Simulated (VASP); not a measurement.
VASP runs on ZnCu$_{2}$GeS$_{4}$ (space group I-42m) share one base input (PBEsol GGA, plane waves, VASP's PBE PAW potentials (set 64)) and change the settings named in each case.

POSCAR:
```
ZnCu2GeS4
1.0
 -2.6100590000   2.6100590000   5.2471030000
  2.6100590000  -2.6100590000   5.2471030000
  2.6100590000   2.6100590000  -5.2471030000
Zn Cu Ge S
1 2 1 4
direct
  0.0000000000   0.0000000000   0.0000000000
  0.2500000000   0.7500000000   0.5000000000
  0.7500000000   0.2500000000   0.5000000000
  0.5000000000   0.5000000000   0.0000000000
  0.8701200000   0.8701200000   0.4855400000
  0.1298800000   0.6154200000   0.0000000000
  0.3845800000   0.3845800000   0.5144600000
  0.6154200000   0.1298800000   0.0000000000
```

KPOINTS:
```
kpoints
0
gamma
  5 5 5
```

### INCAR
```
EDIFF = 1E-6
LMAXMIX = 4   ! l cut-off of mixed one-centre charges
ALGO = Normal   ! blocked Davidson
ISMEAR = -1   ! Fermi-Dirac
LCHARG = .FALSE.
ENCUT = 300
NELM = 100
GGA = PS   ! PBEsol
SYSTEM = ZnCu2GeS4
SIGMA = 0.05
LREAL = .FALSE.   ! projection in real space or not
PREC = Accurate
LASPH = .TRUE.   ! aspherical one-centre terms
ISIF = 2
LWAVE = .FALSE.
```

POTCAR, in this order: Zn Cu Ge_d S (PBE.64 set). Program: vasp_std.

| change | E(σ→0) (eV/atom) | pressure (GPa) |
|---|---|---|
| base run | -4.5569 | 0.86 |
| GGA removed, POTCAR Zn Cu Ge_d S (LDA.64 set) | -4.8921 | -1.84 |
| GGA_COMPAT = .FALSE., LNONCOLLINEAR = .TRUE., LSORBIT = .TRUE., MAGMOM = 0.0 0.0 0.0 0.0 0.0 0.0 0.0 0.0 0.0 0.0 0.0 0.0 0.0 0.0 0.0 0.0 0.0 0.0 0.0 0.0 0.0 0.0 0.0 0.0, program vasp_ncl | -4.5602 | 0.83 |
| KPOINTS 4×4×4 Γ-centred mesh | -4.5566 | 0.86 |
| LDAU = .TRUE., LDAUJ = 0 0 0 0, LDAUL = 2 -1 -1 -1, LDAUTYPE = 2, LDAUU = 4.0 0 0 0 | -4.5188 | 0.36 |
 Energies of different potentials or functionals have different zeros. The pressures include the Pulay stress of the low 300 eV cutoff, which can be as large as the values themselves, so their size and sign don't show how far the cell is from equilibrium.

The structure comes from a computed database's ZnCu2GeS4 entry; how it stands against other phases isn't given here. The cell was not relaxed at this level, its lattice was scaled by up to 2.5 %.
